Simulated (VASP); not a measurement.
Input:

```yaml
crystal:
  lattice:
    - [0.00000, 2.21041, 2.21041]
    - [2.21041, 0.00000, 2.21041]
    - [2.21041, 2.21041, 0.00000]
  atoms:
    - { symbol: Be, position: [0.25000, 0.25000, 0.25000] }
    - { symbol: Be, position: [0.75000, 0.75000, 0.75000] }
    - { symbol: C, position: [0.00000, 0.00000, 0.00000] }
```

Level of theory: optB86b-vdW, VASP's PBE PAW potentials (set 64) (plane waves; VASP 6.6.1). Run with 520 eV cut-off, 9×9×9 Γ-centred mesh, Gaussian smearing of 0.050 eV, potentials Be C.

Q: Give the stress tensor in GPa (positive for a compressed cell).

A: 
```
-10.51    0.00    0.00
  0.00  -10.51    0.00
  0.00    0.00  -10.51
```
The pressure is its mean diagonal, -10.51 GPa.

The compound is Be2C in the antifluorite structure. This cell is one point of a volume scan, at 1.06 of the reference volume.
